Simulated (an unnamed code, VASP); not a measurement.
# PbI2: VASP beside the unnamed code, part 2 of 2

One calculation is typed for both programs; each brings its own data sets. How far apart do they land? The cell is generated by rule, not measured, and may not be a known phase. The cell is taken from a series of runs on this material, whose earlier steps may have relaxed, scaled, displaced or heated it; both programs get it as it stands.

VASP 6.6.1 and the unnamed code.

So far: Set-up; VASP: relaxation of cell and atoms, PBEsol.

The structure was built from a prototype and need not be the compound's stable phase.

## Step 3: unnamed code: relaxation of cell and atoms, PBEsol

Level of this step: the unnamed code beside VASP: Kohn-Sham DFT, plane waves, PBEsol (unnamed code).

The unnamed code runs on its PAW soft_1 files.

The same cell, functional, mesh and smearing now go to the unnamed code, which takes its cutoff from its data sets.

Contents of input.yaml:

```yaml
crystal:
  lattice:
    - [0.0, 4.03187, 4.03187]
    - [4.03187, 0.0, 4.03187]
    - [4.03187, 4.03187, 0.0]
  atoms:
    - { symbol: Pb, position: [0.0, 0.0, 0.0] }
    - { symbol: I, position: [0.25, 0.25, 0.25] }
    - { symbol: I, position: [0.75, 0.75, 0.75] }
kpoints:
  mp_grid: { grid: [6, 6, 6] }
hamiltonian:
  xc: pbesol
  pseudopotentials: { kind: paw, paw: { folder: soft_1 }, xc_functional: pbe }
scf:
  occupations: { method: gaussian, width: 0.02 }
output:
  forces: true
  stress: true
  eigenvalues: true
relax:
  adjacent_minimum: "off"
  f_tol: 0.005
  max_steps: 80
  cell: { stress_tol: 0.05 }
```

Run with:

```console
dft run input.yaml --threads 4 --pin off --max-ram 10240MiB --backend cpu --events-out ev --progress --plain --runs-dir out
```

Numbers of over 12 decimals in the logs are rounded to 6 here.

Log:

```text
Engine: dft, aarch64-unknown-linux-gnu
Pseudopotentials: kind: paw
Pseudopotential: Pb, paw, valence charge 14, recommended cutoff 420 eV (normal), soft_1/Pb.paw
Pseudopotential: I, paw, valence charge 17, recommended cutoff 420 eV (normal), soft_1/I.paw
Functional definition: PBEsol
  exchange = pbesol_x
  correlation = pbesol_c
Crystal: 3 atoms, lattice volume = 131.084 Å³
Basis set: ecut = 420 eV, 2637 PW (Γ), exchange–correlation on 80×80×80 points (8 copies of the dense FFT grid, shifted against one another)
Bands: 29, of which v1, the nominal top of the filled ones, is band 24 counted from 1 (23 counted from 0)
Symmetry: 48 space group operations
Space group: Fm-3m (ITA 225), of the structure as read, at distance tolerance 5.1e-5 Å
k-points: 16 of 216
Non-local potential: Pb, projectors of the file, l = 0: 2, l = 1: 2, l = 2: 2, l = 3: 1
Non-local potential: I, projectors of the file, l = 0: 2, l = 1: 2, l = 2: 2, l = 3: 1
PAW form: soft (Blöchl's): semilocal exchange-correlation on the pseudo side does not see the compensation charge
PAW frozen core: Pb, regenerated for the run's functional, and the local potential with it (the file was generated under x = pbe(κ = 0.804, μ = 0.219515), c = pbe(β = 0.066725))
PAW frozen core: I, regenerated for the run's functional, and the local potential with it (the file was generated under x = pbe(κ = 0.804, μ = 0.219515), c = pbe(β = 0.066725))
PAW one-centre angular grid: Pb, 590 points (default); XC on 64 Gauss nodes
PAW one-centre angular grid: I, 590 points (default); XC on 64 Gauss nodes
Initial density: superposition of atomic densities (chi_scale 0.1, normalization cell, long waves kept (reshape's long-wave potential 0.00 eV rms))
Initial wavefunctions: pseudopotential atomic-orbital guess
Functional: x = pbesol(κ = 0.804, μ = 0.123457), c = pbesol(β = 0.046)
SCF iter   1: F=—  HF=-26623.411932 eV  |F-HF|=—  |Δ(HF+E_count)|=         —  Δρ=1.17e-2  dr2=2.18e-1  ethr=3.10e-3  ⟨swp⟩=8.9  Hψ=2216  notcnv=0
preconditioner: auto → Resta (q_TF=auto, 2.308 Å⁻¹)  ε∞=2.7  [insulator: Δε(μ)=1.804 eV  Ē_g=13.190 eV  σ=0.020 eV  W_gap=1.00  n_scr=26 (ndim 8)  ℏωp=17.2 eV  f_vac=0.119  D(μ)=0.00/eV (n_scr^D=0)  ε∞_Penn≈2.7]
SCF iter   2: F=—  HF=-26623.385639 eV  |F-HF|=—  |Δ(HF+E_count)|=   2.63e-2  Δρ=6.47e-3  dr2=6.29e-2  ethr=4.54e-4  ⟨swp⟩=2.4  Hψ=739  notcnv=0  defer=16
SCF iter   3: F=—  HF=-26623.387903 eV  |F-HF|=—  |Δ(HF+E_count)|=   2.26e-3  Δρ=1.04e-3  dr2=1.46e-3  ethr=1.31e-4  ⟨swp⟩=2.9  Hψ=686  notcnv=0  defer=16
SCF iter   4: F=—  HF=-26623.388706 eV  |F-HF|=—  |Δ(HF+E_count)|=   8.03e-4  Δρ=3.06e-4  dr2=1.62e-4  ethr=3.03e-6  ⟨swp⟩=2.1  Hψ=1040  notcnv=0  defer=16
SCF iter   5: F=—  HF=-26623.388921 eV  |F-HF|=—  |Δ(HF+E_count)|=   2.15e-4  Δρ=8.76e-5  dr2=2.47e-5  ethr=3.38e-7  ⟨swp⟩=3.0  Hψ=808  notcnv=0  defer=16
SCF iter   6: F=—  HF=-26623.388981 eV  |F-HF|=—  |Δ(HF+E_count)|=   5.97e-5  Δρ=3.68e-5  dr2=4.25e-6  ethr=5.15e-8  ⟨swp⟩=2.0  Hψ=648  notcnv=0  defer=16
SCF iter   7: F=—  HF=-26623.388990 eV  |F-HF|=—  |Δ(HF+E_count)|=   9.57e-6  Δρ=9.53e-6  dr2=2.30e-7  ethr=8.85e-9  ⟨swp⟩=2.0  Hψ=670  notcnv=0  defer=16
SCF iter   8: F=-26623.388991 eV  HF=-26623.388991 eV  |F-HF|=3.78e-8  |Δ(HF+E_count)|=   1.10e-6  Δρ=2.52e-6  dr2=9.40e-9  ethr=2.08e-10  ⟨swp⟩=12.0  Hψ=2211  notcnv=0
SCF 1 converged in 8 iterations: F = -26623.388991 eV  dr2 = 9.40e-9
  greatest PAW one-centre occupation: 0.999 electrons in one spin orbital (limit 2), on the I atom at site 2 (counted from 0), in its partial waves of l = 2
relax step   1: F+E_penalty+E_count = -26623.38899130 eV  Δ(F+E_penalty+E_count) = +0.000e0 eV  max|allowed force component| = 7.710e-18 eV/Å  Δτ_max = 0.0000 Å  P = -2.445 GPa  Ω = 131.084 Å³  (8 SCF iters, dr2 threshold 1.00e-7 eV, accepted)
[...]
relax step   2: F+E_penalty+E_count = -26623.49193495 eV  Δ(F+E_penalty+E_count) = -1.029e-1 eV  max|allowed force component| = 4.318e-17 eV/Å  Δτ_max = 0.0000 Å  P = -0.719 GPa  Ω = 121.208 Å³  energy of the carried Pulay correction = +1.096e-3 eV  (6 SCF iters, dr2 threshold 3.00e-7 eV, accepted)
[...]
relax step   3: F+E_penalty+E_count = -26623.49896955 eV  Δ(F+E_penalty+E_count) = -7.035e-3 eV  max|allowed force component| = 4.857e-17 eV/Å  Δτ_max = 0.0000 Å  P = +0.172 GPa  Ω = 117.524 Å³  energy of the carried Pulay correction = +1.544e-3 eV  (5 SCF iters, dr2 threshold 3.00e-7 eV, accepted)
[...]
relax step   4: F+E_penalty+E_count = -26623.49923728 eV  Δ(F+E_penalty+E_count) = -2.677e-4 eV  max|allowed force component| = 5.782e-17 eV/Å  Δτ_max = 0.0000 Å  P = -0.008 GPa  Ω = 118.219 Å³  energy of the carried Pulay correction = +1.457e-3 eV  (4 SCF iters, dr2 threshold 7.43e-8 eV, accepted)
[...]
relax step   5: F+E_penalty+E_count = -26623.49780049 eV  Δ(F+E_penalty+E_count) = +1.437e-3 eV  max|allowed force component| = 5.320e-17 eV/Å  Δτ_max = 0.0000 Å  P = -0.011 GPa  Ω = 118.219 Å³  stress off target by 1.09e-2 GPa  SCF on the basis re-selected at this cell (its energy is not comparable with the rows above)  (6 SCF iters)
basis re-selected at this cell: Δ(F+E_penalty+E_count) = +1.437e-3 eV, ΔP = -0.003 GPa vs the last step (what re-selecting the basis moved, of the pressure what is left beyond the Pulay correction that the steps carried, after the strain that the cell walked since its last selection, with what the two solves' SCF thresholds leave and, on support functions, any second-order correction that the steps lacked; it is no m [...]
SCF converged after 6 iterations
Free energy (F): -26623.497800 eV
Harris-Foulkes:  -26623.497800 eV  (|F-HF|=5.46e-11)
Internal energy: -26623.497800 eV  (E = F + TS)
E sigma→0 (E₀):  -26623.497800 eV
Fermi energy:    6.931987 eV
--- Per-component energies (eV) ---
  E_band       = -835.342126
  E_kinetic    = 609.961968
  E_local      = -5581.682435  (includes V_loc(G=0)·N_el)
  E_nonlocal   = 542.081541
  E_hartree    = 2438.469948
  E_xc         = -419.236129
  E_vxc        = -360.452603  (∫ρ·V_xc dr)
  E_paw        = -19646.868543  (= ΣΔE_a)
  E_vpaw       = -922.185666  (= ΣTr[D̂ρ^β])
  E_aug_tail   = -0.004938  (compensation charges beyond the density's cutoff)
  E_ewald      = -4567.105655
  E_core_change = 0.886442  (= ΣΔE_core)
  E_smearing   = -0.000000  (= −TS)
  E_closure    = -0.000000  (closes the sum)
  Σ components = -26623.497800   (vs F -26623.497800, Δ=0.00e0)
--- Forces (eV/Å), atoms counted from 1 ---
  atom   1  Pb    -0.00000000     0.00000000     0.00000000
  atom   2  I     -0.00000000    -0.00000000     0.00000000
  atom   3  I      0.00000000     0.00000000    -0.00000000
  max |Σ_I F_I| component: 3.24e-17 eV/Å
--- Stress (GPa, compression-positive) ---
       -0.010932      -0.000000      -0.000000
       -0.000000      -0.010932      -0.000000
       -0.000000      -0.000000      -0.010932
  P = ⅓ Tr σ = -0.0109 GPa (-0.109 kbar)
--- Band table (eV; the first three rows and the last of 16) ---
  k-point 0: bands = [... 20 lower, 3.7873, 4.8192, 4.8192, 4.8192, 7.9815, 7.9815, 7.9815, 11.8088, ... 1 higher]
  k-point 1: bands = [... 20 lower, 3.7347, 4.7236, 4.7236, 5.3294, 8.1678, 8.2302, 8.2302, 12.2707, ... 1 higher]
  k-point 2: bands = [... 20 lower, 3.6590, 4.5114, 4.5114, 5.6016, 8.8571, 8.8571, 9.2065, 12.7444, ... 1 higher]
  k-point 15: bands = [... 20 lower, 4.5007, 4.6206, 5.9119, 6.0619, 8.9777, 9.4726, 9.8322, 12.2727, ... 1 higher]
--- Relaxed structure (4 steps of the walk, 4 accepted, 1 SCFs on fresh bases) ---
  F+E_penalty+E_count = -26623.49780049 eV   max|allowed force component| = 5.320e-17 eV/Å   (the final SCF, on the basis selected at the relaxed cell)
  cell:  # Å, volume = 118.2193 Å³
    - [0, 3.895406, 3.895406]
    - [3.895406, 0, 3.895406]
    - [3.895406, 3.895406, 0]
  atoms:
    - { symbol: Pb, position: [0, 0, 0] }
    - { symbol: I, position: [0.25, 0.25, 0.25] }
    - { symbol: I, position: [0.75, 0.75, 0.75] }
```

Run time: 5.2 s. Hardware: 4 threads of Arm Neoverse V1, shared host; peak memory 0.45 GiB.

## Step 4: Comparison

Known differences besides the potentials themselves: the data sets hold 48 valence electrons in the unnamed code (on its PAW soft_1 files) and 28 in VASP; the cutoff is 420 eV in the unnamed code and 600 eV in VASP; the unnamed code makes its cores anew for this functional, VASP keeps those of its PBE data sets; the unnamed code adds a Pulay correction to the stress that steers its cell, VASP none. Total energies have different zeros and are not compared.

Compared:

```
                                         quantity  unnamed   VASP  difference
                                      volume (Å³)  118.22  118.22     +0.00 %
edge a after relaxation, in the typed setting (Å)   5.509   5.509     +0.00 %
```

## Step 5: Results

* difference in volume (relaxation of cell and atoms, PBEsol): -0.0034 %

The difference in volume is -0.0034 % (relaxation of cell and atoms, PBEsol), within the 1.2 % picked in this series as the mark of a large difference, as far as the stopping tolerances let one tell. The data sets hold unlike numbers of valence electrons (48 in the unnamed code and 28 in VASP), so part of the differences may come from the potentials. Such differences can come from data sets, numerical settings and the points named under the comparisons, not from the functional's error against experiment.

[Lines on the potential files, build, host, timing and source positions are cut from VASP's logs without a mark.]

[Logs are printed without paths, hosts, clocks, repeated set-up lines and the standing remarks that a program may print on its own settings, such as how far it seeks lower states.]

[Hosts, paths, dates, database ids (printed as entryN), source tags and the programs' standing remarks are cut or masked in the printed files.]

[VASP runs that did not converge can be left out without a line of their own.]
